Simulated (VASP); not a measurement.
VASP runs on Nb3Sn (space group Pm-3n) share one base input (PBEsol GGA, plane waves, VASP's PBE PAW potentials (set 64)) and change the settings named in each case.

**INCAR**
```
# general
SYSTEM   =  Nb3Sn
PREC     =  Accurate
ENCUT    =  300
LREAL    =  .False.
LASPH    =  .True.

# electronic loop
EDIFF    =  1E-6
NELM     =  100
ALGO     =  Normal
LMAXMIX  =  4

# smearing
ISMEAR   =  -1
SIGMA    =  0.05

# functional
GGA      =  PS

# ions
ISIF     =  2

# output
LWAVE    =  .False.
LCHARG   =  .False.
```

KPOINTS:
```
Automatic mesh
0
G
5 5 5
```

File POSCAR:
```
Nb3Sn
1
    5.4193370000     0.0000000000     0.0000000000
    0.0000000000     5.4193370000     0.0000000000
    0.0000000000     0.0000000000     5.4193370000
Nb Sn
6 2
Direct
  0.2500000000   0.0000000000   0.5000000000
  0.7500000000   0.0000000000   0.5000000000
  0.5000000000   0.7500000000   0.0000000000
  0.5000000000   0.2500000000   0.0000000000
  0.0000000000   0.5000000000   0.7500000000
  0.0000000000   0.5000000000   0.2500000000
  0.0000000000   0.0000000000   0.0000000000
  0.5000000000   0.5000000000   0.5000000000
```

POTCAR, in this order: Nb_sv Sn_d (PBE.64 set). Program: vasp_std.

| change | E(σ→0) (eV/atom) | pressure (GPa) | −TS (eV) |
|---|---|---|---|
| base run | -9.4075 | -13.99 | -0.1245 |
| EDIFF = 1E-09, ENCUT = 420, KPOINTS 7×7×7 Γ-centred mesh | -9.4120 | -13.48 | -0.1205 |
| EDIFF = 1E-04, ENCUT = 240, KPOINTS 6×6×6 Γ-centred mesh | -9.4063 | -24.79 | -0.1099 |
| ENCUT = 210, GGA removed, ISMEAR = 0, SIGMA = 0.5, KPOINTS 4×4×4 Γ-centred mesh shifted by (0.5, 0.5, 0.5), POTCAR Nb_sv Sn_d (LDA.64 set) | -9.5051 | -61.95 | -1.0348 |
| ENCUT = 150, GGA removed, ISMEAR = 1, SIGMA = 0.272, KPOINTS 2×2×2 Γ-centred mesh, POTCAR Nb_sv Sn_d (LDA.64 set) | -6.0190 | -372.68 | -0.0879 |
| EDIFF = 1E-04, ENCUT = 240, KPOINTS 2×2×2 Γ-centred mesh | -9.2987 | -21.84 | -0.1544 |
| ENCUT = 180, GGA removed, KPOINTS 1×1×1 Γ-centred mesh shifted by (0.5, 0.5, 0.5), POTCAR Nb_sv Sn_d (LDA.64 set) | -8.3914 | -113.49 | -0.6587 |
 Energies of different potentials or functionals have different zeros.  Unless said otherwise, spin-orbit coupling is left out, though it shifts the bands of the heavy elements here. At 300 eV the pressure can carry a small Pulay error. At 150 to 240 eV the cutoff is too low, and an artefact of the basis makes the pressures there too negative. The -13.48 GPa that remains at 420 eV is real for this cell, which is larger than its equilibrium size in PBEsol. The 1×1×1 and 2×2×2 meshes are also too coarse for this metal.

Left out are runs that ran out of time, are held back, or changed the cell or the kind of run, fixed moments of cells without a moment, rows past the twelfth, gaps on odd meshes, pressures of charged cells and columns that move by less than the noise.

The structure comes from a computed database's Nb3Sn entry; how it stands against other phases isn't given here. The cell was not relaxed at this level, its lattice was scaled by up to 2.5 %.
